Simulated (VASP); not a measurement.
Write the native input for VASP 6.6.1 that does the following.

```yaml
Task: single point
Functional: r2SCAN
Potentials_or_basis: VASP PAW PBE potentials, release 64 (Ba_sv, Be)
Cutoff: 520 eV
k_mesh: 6 × 6 × 6
Occupations: gaussian, width 0.1 eV
Spin: no spin polarisation
Dipole_correction: no
Further_INCAR_settings: ALGO = Normal; EDIFF = 1e-06; NBANDS = 16
```

The system is BaBe3.

```
CELL_PARAMETERS angstrom
-2.37449 2.37449 3.38783
2.37449 -2.37449 3.38783
2.37449 2.37449 -3.38783
ATOMIC_POSITIONS crystal
Ba 0.00000 0.00000 0.00000
Be 0.50000 0.50000 0.00000
Be 0.25000 0.75000 0.50000
Be 0.75000 0.25000 0.50000
```

One way to write it, as run:

POSCAR

```
BaBe3
1.0
   -2.3744850142      2.3744850142      3.3878328407
    2.3744850142     -2.3744850142      3.3878328407
    2.3744850142      2.3744850142     -3.3878328407
Ba Be
1 3
Direct
    0.0000000000      0.0000000000      0.0000000000
    0.5000000000      0.5000000000      0.0000000000
    0.2500000000      0.7500000000      0.5000000000
    0.7500000000      0.2500000000      0.5000000000
```

INCAR.step1

```
  ALGO = Normal
  EDIFF = 1E-4
  ENCUT = 520
  GGA = PE
  ISMEAR = 0
  LASPH = True
  LCHARG = False
  LREAL = False
  LWAVE = True
  NBANDS = 16
  NELM = 80
  PREC = Accurate
  SIGMA = 0.1
```

INCAR.step2

```
  ALGO = Normal
  EDIFF = 1E-6
  ENCUT = 520
  ISIF = 2
  ISMEAR = 0
  ISTART = 1
  LASPH = True
  LCHARG = True
  LELF = True
  LMIXTAU = True
  LREAL = False
  LVHAR = True
  LWAVE = False
  METAGGA = R2SCAN
  NBANDS = 16
  NELM = 80
  PREC = Accurate
  SIGMA = 0.1
```

KPOINTS

```
k-points
0
Gamma
  6 6 6
```

Potentials or basis: VASP PAW PBE potentials, release 64 (Ba_sv, Be).

The run is started by

```sh
$ cat potpaw_PBE.64/Ba_sv/POTCAR potpaw_PBE.64/Be/POTCAR > POTCAR
$ cp INCAR.step1 INCAR
$ mpirun -np 1 vasp_std > vasp.out
$ cp INCAR.step2 INCAR
$ mpirun -np 1 vasp_std > vasp.out
```

It gave:

```yaml
Pressure: 0.4 GPa
Band_gap_on_the_k_mesh: zero (bands 8 and 9 overlap by 0.40 eV)
```

Caveat: the PAW data sets were made with another functional, which shifts forces and pressure a little; spin-orbit coupling is left out, which moves the levels of the heavy elements.

It took 110 s on 1 thread of AMD EPYC 9R45 96-Core Processor (Zen 5), on a shared host, peak memory 0.2 GiB.
